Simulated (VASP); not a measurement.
# CuPdW (P-6m2) in VASP: notebook, part 2 of 2

VASP 6.6.1. Earlier steps stand in the parts before.

### 3 Relaxation of cell and atoms, LDA (cell and atoms relaxed tightly for phonons)

The input, INCAR:

```
SYSTEM = CuPdW
PREC = Accurate ; ENCUT = 600
EDIFF = 1E-6 ; ISMEAR = 1
SIGMA = 0.2 ; LREAL = .FALSE.
LASPH = .TRUE. ; NELM = 100
ALGO = Normal ; ISIF = 3
LWAVE = .FALSE. ; LCHARG = .FALSE.
GGA = CA ; IBRION = 2
NSW = 80 ; EDIFFG = -0.001
```

The input, KPOINTS:

```
Automatic mesh
0
G
  9 9 12
  0 0 0
```

The input, POSCAR:

```
CuPdW
1.0
    4.2293861622      0.0000000000      0.0000000000
   -2.1146930811      3.6627558588      0.0000000000
    0.0000000000      0.0000000000      2.5947119116
W Cu Pd
1 1 1
Direct
    0.0000000000      0.0000000000      0.0000000000
    0.3333333333      0.6666666667      0.5000000000
    0.6666666667      0.3333333333      0.5000000000
```

Potentials or basis: VASP PAW LDA potentials, release 64 (W_sv, Cu, Pd).

The run is started by

```sh
$ cat potpaw_LDA.64/W_sv/POTCAR potpaw_LDA.64/Cu/POTCAR potpaw_LDA.64/Pd/POTCAR > POTCAR
$ mpirun -np 1 vasp_std > vasp.out
```

OUTCAR:

```text
SYSTEM = CuPdW
   PREC = Accurate
   ENCUT = 600
   EDIFF = 1E-6
   ISMEAR = 1
   LREAL = .FALSE.
   LASPH = .TRUE.
   NELM = 100
   ISIF = 3
   GGA = CA
   IBRION = 2
   NSW = 80
   EDIFFG = -0.001

 ion  position               nearest neighbor table
   1  0.000  0.000  0.000-   2 2.77   3 2.77   2 2.77   3 2.77   2 2.77   2 2.77   3 2.77   3 2.77
                             3 2.77   3 2.77   2 2.77   2 2.77
   2  0.333  0.667  0.500-   3 2.44   3 2.44   3 2.44   1 2.77   1 2.77   1 2.77   1 2.77   1 2.77
                             1 2.77
   3  0.667  0.333  0.500-   2 2.44   2 2.44   2 2.44   1 2.77   1 2.77   1 2.77   1 2.77   1 2.77
                             1 2.77

  LATTYP: Found a hexagonal cell.
 ALAT       =     4.2293861622
 C/A-ratio  =     0.6134960990

  Lattice vectors:

 A1 = (   4.2293861622,   0.0000000000,   0.0000000000)
 A2 = (  -2.1146930811,   3.6627558588,   0.0000000000)
 A3 = (   0.0000000000,   0.0000000000,   2.5947119116)

Analysis of symmetry for initial positions (statically):
=====================================================================
 Subroutine PRICEL returns:
 Original cell was already a primitive cell.

 Routine SETGRP: Setting up the symmetry group for a
 hexagonal supercell.

 Subroutine GETGRP returns: Found 12 space group operations
 (whereof 12 operations were pure point group operations)
 out of a pool of 24 trial point group operations.

The static configuration has the point symmetry D_3h.

Analysis of symmetry for dynamics (positions and initial velocities):
=====================================================================
 Subroutine PRICEL returns:
 Original cell was already a primitive cell.

 Routine SETGRP: Setting up the symmetry group for a
 hexagonal supercell.

 Subroutine GETGRP returns: Found 12 space group operations
 (whereof 12 operations were pure point group operations)
 out of a pool of 24 trial point group operations.

[... 148 lines left out ...]
  ext. energy  EPLUGINS =         0.00000000
  ---------------------------------------------------
  free energy    TOTEN  =       -25.03821238 eV

  energy without entropy =      -25.03405968  energy(sigma->0) =      -25.03682815

------------------------ aborting loop because EDIFF is reached ----------------------------------------

  FORCE on cell =-STRESS in cart. coord.  units (eV):
  Direction    XX          YY          ZZ          XY          YZ          ZX
  --------------------------------------------------------------------------------------
  -------------------------------------------------------------------------------------
  Total        0.2878224      0.2878224      0.2927377      0.0000000      0.0000000      0.0000000
  in kB       11.4725684     11.4725683     11.6684934      0.0000000      0.0000000      0.0000000
  external PRESSURE =      11.5378767 kB  Pullay stress =       0.0000000 kB
[... 92 lines left out ...]
  FREE ENERGIE OF THE ION-ELECTRON SYSTEM (eV)
  ---------------------------------------------------
  free  energy   TOTEN  =       -25.0388262632 eV

  energy  without entropy=      -25.0346797219  energy(sigma->0) =      -25.03744408

[... ionic steps 4 to 19 ...]

--------------------------------------- Ionic step       20  -------------------------------------------

 number of electron      35.0000004 magnetization

------------------------ aborting loop because EDIFF is reached ----------------------------------------
[... 69 lines left out ...]
--------------------------------------- Ionic step       22  -------------------------------------------

 number of electron      35.0000004 magnetization

 Free energy of the ion-electron system (eV)
  ---------------------------------------------------
  ext. energy  EPLUGINS =         0.00000000
  ---------------------------------------------------
  free energy    TOTEN  =       -25.03882579 eV

  energy without entropy =      -25.03465862  energy(sigma->0) =      -25.03743674

 E-fermi :  10.7890     XC(G=0): -13.8215

 val. band max:       10.7836945079   @ k =   0.2222   0.2222   0.4167
 cond. band min:      10.7947621815   @ k =   0.1111   0.0000   0.4167
 fundamental gap:      0.0110676737
 Fermi energy:        10.7889962701

 k-point     1 :       0.0000    0.0000    0.0000
  band No.  band energies     occupation
      1     -63.1471      2.00000
      2     -27.6876      2.00000
      3     -27.6876      2.00000
      4     -26.7296      2.00000
      5       1.3108      2.00000
      6       4.6298      2.00000
[... 565 lines left out ...]
     20      12.0062     -0.00000
     21      13.5105     -0.00000

 [... further k-points ...]

------------------------ aborting loop because EDIFF is reached ----------------------------------------

  FORCE on cell =-STRESS in cart. coord.  units (eV):
  Direction    XX          YY          ZZ          XY          YZ          ZX
  --------------------------------------------------------------------------------------
  -------------------------------------------------------------------------------------
  Total        0.0019409      0.0019409      0.0003327      0.0000000     -0.0000000      0.0000000
  in kB        0.0770108      0.0770108      0.0132031      0.0000000     -0.0000000      0.0000000
  external PRESSURE =       0.0557416 kB  Pullay stress =       0.0000000 kB
[... 18 lines left out ...]
  FREE ENERGIE OF THE ION-ELECTRON SYSTEM (eV)
  ---------------------------------------------------
  free  energy   TOTEN  =       -25.0388257949 eV

  energy  without entropy=      -25.0346586204  energy(sigma->0) =      -25.03743674

 reached required accuracy - stopping structural energy minimisation
```

OSZICAR:

```text
N       E                     dE             d eps       ncg     rms          rms(c)
DAV:   1     0.302074862161E+03    0.30207E+03   -0.18922E+04  3616   0.252E+03
DAV:   2    -0.779251794971E+01   -0.30987E+03   -0.30144E+03  3613   0.522E+02
DAV:   3    -0.274124918448E+02   -0.19620E+02   -0.18622E+02  4475   0.130E+02
[... 140 lines left out ...]
DAV:   4    -0.250388269391E+02    0.93936E-05   -0.51151E-05  5131   0.258E-01    0.158E-02
DAV:   5    -0.250388259721E+02    0.96693E-06   -0.45935E-06  3117   0.436E-02
  21 F= -.25038826E+02 E0= -.25037437E+02  d E =-.218659E-05
       N       E                     dE             d eps       ncg     rms          rms(c)
DAV:   1    -0.250388261798E+02    0.75931E-06   -0.63664E-06  4823   0.329E-02    0.506E-03
DAV:   2    -0.250388257949E+02    0.38490E-06   -0.12367E-06  1821   0.388E-02
  22 F= -.25038826E+02 E0= -.25037437E+02  d E =-.200931E-05
```

CONTCAR:

```text
CuPdW
   1.00000000000000
     4.2361045303132476   -0.0000000000000000    0.0000000000000000
    -2.1180522651566238    3.6685741362576696    0.0000000000000000
    -0.0000000000000000    0.0000000000000000    2.5983004071234315
  W               Cu              Pd
     1     1     1
Direct
     0.0000000000000000    0.0000000000000000    0.0000000000000000
     0.3333333332999970    0.6666666667000030    0.5000000000000000
     0.6666666667000030    0.3333333332999970    0.5000000000000000

  0.00000000E+00  0.00000000E+00  0.00000000E+00
  0.00000000E+00  0.00000000E+00  0.00000000E+00
  0.00000000E+00  0.00000000E+00  0.00000000E+00
```

Run time: 7 min. Hardware: 1 thread of Intel Xeon 6975P-C (Granite Rapids), shared host; peak memory 0.26 GiB.

What came out:

- Free energy: -25.0388 eV
- Relaxed volume: 13.46 Å³/atom
- Relaxed cell: a = 4.236 Å, b = 4.236 Å, c = 2.598 Å, α = 90.00°, β = 90.00°, γ = 120.00°
- Space group after relaxing (to 0.05 Å): P-6m2 (No. 187)
- Energy gained by relaxing: 0.2 meV/atom
- Ionic steps: 22
- Pressure after relaxing: 0.0 GPa
- Band gap on the k mesh: none (metal or under the smearing width)

Step by step:
```csv
step,energy change (eV),largest force (eV/Å),pressure (GPa),volume (Å³)
1,0.0000,0.0000,1.15,40.20
2,0.0025,0.0000,-2.59,40.76
3,-0.0006,0.0000,0.03,40.37
4,-0.0006,0.0000,-0.04,40.37
5,-0.0006,0.0000,0.09,40.36
6,-0.0006,0.0000,0.07,40.37
7,-0.0006,0.0000,-0.02,40.37
8,-0.0006,0.0000,0.08,40.37
9,-0.0006,0.0000,0.02,40.37
10,-0.0006,0.0000,0.05,40.37
11,-0.0006,0.0000,-0.05,40.37
12,-0.0006,0.0000,-0.01,40.35
13,-0.0006,0.0000,0.09,40.34
14,-0.0006,0.0000,0.19,40.35
15,-0.0006,0.0000,0.22,40.35
16,-0.0006,0.0000,0.08,40.36
17,-0.0006,0.0000,0.06,40.36
18,-0.0006,0.0000,0.03,40.37
19,-0.0006,0.0000,0.01,40.38
20,-0.0006,0.0000,-0.24,40.40
21,-0.0006,0.0000,-0.20,40.38
22,-0.0006,0.0000,0.01,40.38
```

Final structure:
```cif
data_structure
_symmetry_space_group_name_H-M 'P 1'
_symmetry_Int_Tables_number 1
_cell_length_a 4.2361
_cell_length_b 4.2361
_cell_length_c 2.5983
_cell_angle_alpha 90.000
_cell_angle_beta 90.000
_cell_angle_gamma 120.000
_cell_volume 40.38
loop_
_atom_site_label
_atom_site_type_symbol
_atom_site_fract_x
_atom_site_fract_y
_atom_site_fract_z
_atom_site_occupancy
W1 W 0.00000 0.00000 0.00000 1
Cu1 Cu 0.33333 0.66667 0.50000 1
Pd1 Pd 0.66667 0.33333 0.50000 1
```

Levels at points of the mesh, in eV from the Fermi level:
| k point | band 15 | band 16 | band 17 | band 18 | band 19 | band 20 | band 21 |
| --- | --- | --- | --- | --- | --- | --- | --- |
| (0.00, 0.00, 0.00) | -2.28 | -2.28 | -2.26 | -2.26 | 3.12 | 3.12 | 5.75 |
| (0.00, 0.00, 0.50) | -1.67 | 0.30 | 0.30 | 1.69 | 1.88 | 1.88 | 6.96 |
